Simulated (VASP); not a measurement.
Given:

```yaml
crystal:
  lattice:
    - [0.00000, 2.90064, 3.02964]
    - [2.89570, 0.00000, 3.02964]
    - [2.89570, 2.90064, 0.00000]
  atoms:
    - { symbol: Eu, position: [0.00000, 0.00000, 0.00000] }
    - { symbol: S, position: [0.48551, 0.51449, 0.51449] }
```

Method: PBE GGA, VASP's PBE PAW potentials (set 64) (plane waves; VASP). Run with 400 eV cut-off, 7×7×7 Γ-centred mesh, Gaussian smearing of 0.050 eV, potentials Eu_2 S.

The 4f electrons are frozen in the core of the lanthanide potential, so 4f levels, which can set the real gap, and their magnetism are missing.

Q: Give the stress tensor in GPa (positive for a compressed cell).

A: 
```
 2.41   0.00   0.00
 0.00   1.55   0.00
 0.00   0.00  -3.14
```
The pressure is its mean diagonal, 0.27 GPa.

The compound is EuS in the rock salt structure. The cell was not relaxed at this level, atoms are displaced from their ideal sites.
